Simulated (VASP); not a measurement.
# Cs2KMnF6 (Fm-3m) in VASP: single point with r2SCAN

Aim: the single point of Cs2KMnF6 with r2SCAN.

Program: VASP 6.6.1. These are calculated values, not measurements. Logs are shortened: lines on timing, memory, paths and dates and some standing lists are left out, and cuts for length are marked.

### Step 1. The cell of the first run

It takes space group Fm-3m (No. 225, cubic). Conventional cell: a = 9.025 Å, b = 9.025 Å, c = 9.025 Å, α = 90.00°, β = 90.00°, γ = 90.00°. Cs (site symmetry -43m) has 12 F at 3.20 Å and 4 K at 3.91 Å and 4 Mn at 3.91 Å within 4.2 Å. K (site symmetry m-3m) has 6 F at 2.53 Å within 3.3 Å. F (site symmetry 4mm) has 1 Mn at 1.99 Å and 1 K at 2.53 Å within 2.6 Å. Within 2.6 Å of Mn (site symmetry m-3m) lie 6 F at 1.99 Å.

### Step 2. Single point, r2SCAN

Input file POSCAR:

```
Cs2KMnF6
1.0
    0.0000000000      4.5122635700      4.5122635700
    4.5122635700      0.0000000000      4.5122635700
    4.5122635700      4.5122635700      0.0000000000
Cs K F Mn
2 1 6 1
Direct
    0.2500000000      0.2500000000      0.2500000000
    0.7500000000      0.7500000000      0.7500000000
    0.5000000000      0.5000000000      0.5000000000
    0.7800000000      0.2200000000      0.2200000000
    0.2200000000      0.7800000000      0.2200000000
    0.2200000000      0.7800000000      0.7800000000
    0.7800000000      0.2200000000      0.7800000000
    0.2200000000      0.2200000000      0.7800000000
    0.7800000000      0.7800000000      0.2200000000
    0.0000000000      0.0000000000      0.0000000000
```

Input file INCAR.step1:

```
SYSTEM = Cs2KMnF6
PREC = Accurate ; ENCUT = 520
ISMEAR = -1 ; SIGMA = 0.1
LREAL = .FALSE. ; LASPH = .TRUE.
NELM = 80 ; NBANDS = 52
GGA = PE ; ALGO = Normal
EDIFF = 1E-4 ; LWAVE = .TRUE.
LCHARG = .FALSE.
```

Input file INCAR.step2:

```
SYSTEM = Cs2KMnF6
PREC = Accurate ; ENCUT = 520
EDIFF = 1E-6 ; ISMEAR = -1
SIGMA = 0.1 ; LREAL = .FALSE.
LASPH = .TRUE. ; NELM = 80
ALGO = Normal ; ISIF = 2
LWAVE = .FALSE. ; LCHARG = .FALSE.
METAGGA = R2SCAN ; LMIXTAU = .TRUE.
NBANDS = 52 ; ISTART = 1
```

Input file KPOINTS:

```
regular mesh
0
G
  7 7 7
  0 0 0
```

Potentials or basis: VASP PAW PBE potentials, release 64 (Cs_sv, K_sv, F, Mn_pv).

Started as:

```bash
> cat potpaw_PBE.64/Cs_sv/POTCAR potpaw_PBE.64/K_sv/POTCAR potpaw_PBE.64/F/POTCAR potpaw_PBE.64/Mn_pv/POTCAR > POTCAR
> cp INCAR.step1 INCAR
> mpirun -np 1 vasp_std > vasp.out
> cp INCAR.step2 INCAR
> mpirun -np 1 vasp_std > vasp.out
```

OUTCAR:

```text
SYSTEM = Cs2KMnF6
   PREC = Accurate
   ENCUT = 520
   EDIFF = 1E-6
   ISMEAR = -1
   LREAL = .FALSE.
   LASPH = .TRUE.
   NELM = 80
   ISIF = 2
   METAGGA = R2SCAN
   ISTART = 1

 ion  position               nearest neighbor table
   1  0.250  0.250  0.250-
   2  0.750  0.750  0.750-
   3  0.500  0.500  0.500-   4 2.53   5 2.53   6 2.53   7 2.53   8 2.53   9 2.53
   4  0.780  0.220  0.220-  10 1.99   3 2.53
   5  0.220  0.780  0.220-  10 1.99   3 2.53
   6  0.220  0.780  0.780-  10 1.99   3 2.53
   7  0.780  0.220  0.780-  10 1.99   3 2.53
   8  0.220  0.220  0.780-  10 1.99   3 2.53
   9  0.780  0.780  0.220-  10 1.99   3 2.53
  10  0.000  0.000  0.000-   4 1.99   5 1.99   6 1.99   7 1.99   8 1.99   9 1.99

  LATTYP: Found a face centered cubic cell.
 ALAT       =     9.0245271400

  Lattice vectors:

 A1 = (   0.0000000000,   4.5122635700,   4.5122635700)
 A2 = (   4.5122635700,   0.0000000000,   4.5122635700)
 A3 = (   4.5122635700,   4.5122635700,   0.0000000000)

Analysis of symmetry for initial positions (statically):
=====================================================================
 Subroutine PRICEL returns:
 Original cell was already a primitive cell.

 Routine SETGRP: Setting up the symmetry group for a
 face centered cubic supercell.

 Subroutine GETGRP returns: Found 48 space group operations
 (whereof 48 operations were pure point group operations)
 out of a pool of 48 trial point group operations.

The static configuration has the point symmetry O_h .

Analysis of symmetry for dynamics (positions and initial velocities):
=====================================================================
 Subroutine PRICEL returns:
 Original cell was already a primitive cell.

 Routine SETGRP: Setting up the symmetry group for a
 face centered cubic supercell.

 Subroutine GETGRP returns: Found 48 space group operations
 (whereof 48 operations were pure point group operations)
 out of a pool of 48 trial point group operations.

The dynamic configuration has the point symmetry O_h .

 Subroutine INISYM returns: Found 48 space group operations
 (whereof 48 operations are pure point group operations),
 and found     1 'primitive' translations

----------------------------------------------------------------------------------------

[... 108 lines left out ...]
   NFREE  =      0    steps in history (QN), initial steepest desc. (CG)
   ISIF   =      2    stress and relaxation
   ISYM   =      2    0-nonsym 1-usesym 2-fastsym
   POTIM  = 0.5000    time-step for ionic-motion
   TEBEG  =    0.0;   TEEND  =   0.0 temperature during run
   PSTRESS=    0.0 pullay stress
   NELECT =      82.0000    total number of electrons
   NUPDOWN=      -1.0000    fix difference up-down
   EMIN   =  10.00;   EMAX   =-10.00  energy-range for DOS
   EFERMI =   0.00;   METHOD = LEGACY
   ISMEAR =    -1;   SIGMA  =   0.10  broadening in eV -4-tet -1-fermi 0-gaus
   EFERMI_NEDOS =   21; number of points for ismear=-14 and -15
   IALGO  =     38    algorithm
   IMIX   =      4    mixing-type and parameters
     AMIX     =   0.40;   BMIX     =  1.00
     AMIX_MAG =   1.60;   BMIX_MAG =  1.00
  volume/ion in A,a.u.               =      18.37       124.00
  Fermi-wavevector in a.u.,A,eV,Ry     =   1.251051  2.364143 21.294865  1.565128
  Thomas-Fermi vector in A             =   2.385017
   LORBIT       =      0    0 simple, 1 ext, 2 COOP (PROOUT), +10 PAW based schemes
   METAGGA = R2SCAN    functional components
   LHFCALC =     F    Hartree Fock is set to
   AEXX    =    0.0000 exact exchange contribution
   IVDW    =     0    specifies the selected vdW correction
   LEPSILON=     F    determine dielectric tensor
   LRPA    =     F    only Hartree local field effects (RPA)
 non-spin polarized calculation
  energy-cutoff  :      520.00
  volume of cell :      183.74
 maximum number of plane-waves:      4965
   NGX = 23   NGY = 23   NGZ = 23

 number of electron      82.0000047 magnetization

 Free energy of the ion-electron system (eV)
  ---------------------------------------------------
  ext. energy  EPLUGINS =         0.00000000
  ---------------------------------------------------
  free energy    TOTEN  =      -117.00474118 eV

  energy without entropy =     -116.62480805  energy(sigma->0) =     -116.81477462

 E-fermi :   0.7454     XC(G=0):  -9.5881

 val. band max:        0.7017443440   @ k =   0.4286   0.4286   0.0000
 cond. band min:       2.7828021110   @ k =  -0.4286   0.4286   0.0000
 fundamental gap:      2.0810577669
 Fermi energy:         0.7453857417

 k-point     1 :       0.0000    0.0000    0.0000
  band No.  band energies     occupation
      1     -49.3603      2.00000
      2     -49.3602      2.00000
      3     -49.3590      2.00000
      4     -28.9088      2.00000
      5     -23.3100      2.00000
      6     -22.9820      2.00000
[... 1089 lines left out ...]
     51       8.7230      0.00000
     52       8.8462      0.00000

------------------------ aborting loop because EDIFF is reached ----------------------------------------

  FORCE on cell =-STRESS in cart. coord.  units (eV):
  Direction    XX          YY          ZZ          XY          YZ          ZX
  --------------------------------------------------------------------------------------
  -------------------------------------------------------------------------------------
  Total       -4.7500517     -4.7500517     -4.7500517     -0.0000000     -0.0000000      0.0000000
  in kB      -41.4186125    -41.4186125    -41.4186125     -0.0000000     -0.0000000      0.0000000
  external PRESSURE =     -41.4186125 kB  Pullay stress =       0.0000000 kB

 VOLUME and BASIS-vectors are now :
 -----------------------------------------------------------------------------
  energy-cutoff  :      520.00
  volume of cell :      183.74
      direct lattice vectors                 reciprocal lattice vectors
     0.000000000  4.512263570  4.512263570    -0.110809130  0.110809130  0.110809130
     4.512263570  0.000000000  4.512263570     0.110809130 -0.110809130  0.110809130
     4.512263570  4.512263570  0.000000000     0.110809130  0.110809130 -0.110809130

 POSITION                                       TOTAL-FORCE (eV/Angst)
 -----------------------------------------------------------------------------------
      2.25613      2.25613      2.25613        -0.000000     -0.000000      0.000000
      6.76840      6.76840      6.76840         0.000000      0.000000      0.000000
      4.51226      4.51226      4.51226         0.000000     -0.000000      0.000000
      1.98540      4.51226      4.51226        -1.368379     -0.000000      0.000000
      4.51226      1.98540      4.51226         0.000000     -1.368379      0.000000
      7.03913      4.51226      4.51226         1.368379     -0.000000      0.000000
      4.51226      7.03913      4.51226         0.000000      1.368379      0.000000
      4.51226      4.51226      1.98540         0.000000     -0.000000     -1.368379
      4.51226      4.51226      7.03913         0.000000     -0.000000      1.368379
      0.00000      0.00000      0.00000         0.000000     -0.000000     -0.000000
 -----------------------------------------------------------------------------------
    total drift:                                0.000000      0.000000     -0.000000

  FREE ENERGIE OF THE ION-ELECTRON SYSTEM (eV)
  ---------------------------------------------------
  free  energy   TOTEN  =      -117.0047411839 eV

  energy  without entropy=     -116.6248080515  energy(sigma->0) =     -116.81477462
```

OSZICAR.step1:

```text
N       E                     dE             d eps       ncg     rms          rms(c)
DAV:   1     0.782866725574E+03    0.78287E+03   -0.43325E+04  2200   0.153E+03
DAV:   2     0.127046347652E+02   -0.77016E+03   -0.74221E+03  2500   0.400E+02
DAV:   3    -0.549553554672E+02   -0.67660E+02   -0.67041E+02  2408   0.124E+02
DAV:   4    -0.571347610153E+02   -0.21794E+01   -0.21724E+01  3076   0.188E+01
DAV:   5    -0.571823044511E+02   -0.47543E-01   -0.47521E-01  2940   0.245E+00    0.219E+01
DAV:   6    -0.496641205287E+02    0.75182E+01   -0.50707E+01  2488   0.464E+01    0.167E+01
DAV:   7    -0.485890252322E+02    0.10751E+01   -0.12015E+01  2216   0.346E+01    0.888E+00
DAV:   8    -0.481242531766E+02    0.46477E+00   -0.11447E+00  2432   0.735E+00    0.415E+00
DAV:   9    -0.481459999650E+02   -0.21747E-01   -0.43298E-01  2404   0.469E+00    0.186E+00
DAV:  10    -0.481048185753E+02    0.41181E-01   -0.20939E-01  2480   0.400E+00    0.562E-01
DAV:  11    -0.481100223927E+02   -0.52038E-02   -0.39633E-02  2612   0.171E+00    0.653E-01
DAV:  12    -0.481031803927E+02    0.68420E-02   -0.13272E-02  2608   0.107E+00    0.421E-02
DAV:  13    -0.481035188805E+02   -0.33849E-03   -0.26455E-03  2276   0.204E-01    0.788E-02
DAV:  14    -0.481034697561E+02    0.49124E-04   -0.95344E-05  1844   0.626E-02
   1 F= -.48103470E+02 E0= -.47913612E+02  d E =-.379716E+00
```

Wall time 16 min (1 thread of Intel Xeon Platinum 8259CL at 2.50GHz (Skylake/Cascade Lake), shared host); peak memory 0.48 GiB.

Results:

```
Free energy            : -117.0047 eV
Pressure               : -4.1 GPa
Largest force          : 1.368 eV/Å
Band gap on the k mesh : zero (bands 41 and 42 overlap by 0.04 eV)
```

Forces on the atoms (eV/Å):
```
Cs   0.000  0.000  0.000
Cs   0.000  0.000  0.000
K    0.000  0.000  0.000
F   -1.368  0.000  0.000
F    0.000 -1.368  0.000
F    1.368  0.000  0.000
F    0.000  1.368  0.000
F    0.000  0.000 -1.368
F    0.000  0.000  1.368
Mn   0.000  0.000  0.000
```

Caveat: the cell stands under tension; the PAW data sets were made with another functional, which shifts forces and pressure a little; spin-orbit coupling is left out, which moves the levels of the heavy elements; the run has no spin polarisation; semilocal functionals often make such compounds metallic where correlation or magnetic order opens a gap, which also shifts bond lengths. Spin polarisation is off, so any magnetic state and its effect on volume and gap are missing.
